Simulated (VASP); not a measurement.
A 63-atom supercell of AlAs (zinc blende) holds Al vacancy in charge state +0. It is relaxed twice with PBE, with the total moment held at 1 and at 3 μB, and each geometry is then held fixed for one HSE06 run at the same moment. All values below come from HSE06 screened hybrid, VASP's PBE PAW potentials (set 64) (plane waves; VASP 6.6.1). Numerical set-up: PREC = Normal, LREAL = Auto, ISYM = 0, EDIFF = 1E-5, 400 eV cut-off, 1×1×1 Γ-centred mesh, Gaussian smearing of 0.050 eV, potentials Al As.

The supercell is sampled at Γ alone, which is coarse: total energies, pressure and levels can be off, energies of defects by several tenths of an eV.

### Question
Which spin state lies lower, and by how much?

### Answer
The state with 3 μB lies lower, by 0.21 eV.

The cell is a supercell with a defect, built from AlAs (zinc blende). The cell's shape and the atoms' positions come from PBE relaxations, so neither state is relaxed under HSE06.
